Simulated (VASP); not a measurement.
Level of theory: PBEsol GGA with spin-orbit coupling, VASP's PBE PAW potentials (set 64) (plane waves; VASP).

VASP ran on this input.

**POSCAR**
```
InBi
1
    4.8479620000     0.0000000000     0.0000000000
    0.0000000000     4.8479620000     0.0000000000
    0.0000000000     0.0000000000     5.1554350000
In Bi
2 2
Direct
  0.5000000000   0.5000000000   0.0000000000
  0.0000000000   0.0000000000   0.0000000000
  0.5000000000   0.0000000000   0.3600100000
  0.0000000000   0.5000000000   0.6399900000
```

KPOINTS:
```
K-points
0
gamma
  5 5 5
0 0 0
```

**INCAR**
```
SYSTEM = InBi
PREC = Accurate; ENCUT = 300; LREAL = F
LASPH = T
EDIFF = 1E-6; NELM = 100; ALGO = Normal
LMAXMIX = 4
ISMEAR = 0; SIGMA = 0.272
GGA = PS; GGA_COMPAT = F
MAGMOM = 12*0.0; LSORBIT = T; LNONCOLLINEAR = T
ISIF = 2
LWAVE = F; LCHARG = F; LORBIT = 11
```

POTCAR, in this order: In_d Bi_d (PBE.64 set). Program: vasp_ncl.

Q: What will the output report for the number of irreducible k-points (NKPTS), largest plane-wave count, number of space-group operations, FFT grid (NGX, NGY, NGZ)?

A: 
| Property | Value |
|---|---|
| number of irreducible k-points (NKPTS) | 18 |
| largest plane-wave count | 2900 |
| number of space-group operations | 16 |
| FFT grid (NGX, NGY, NGZ) | 28 × 28 × 30 |

The structure comes from a computed database's InBi entry (P4/nmm); how it stands against other phases isn't given here. The cell was not relaxed at this level. The run is one of a series of settings (GGA_COMPAT = .FALSE., LNONCOLLINEAR = .TRUE., LSORBIT = .TRUE., MAGMOM = 0.0 0.0 0.0 0.0 0.0 0.0 0.0 0.0 0.0 0.0 0.0 0.0, program vasp_ncl against the base run), some of them coarse on purpose.
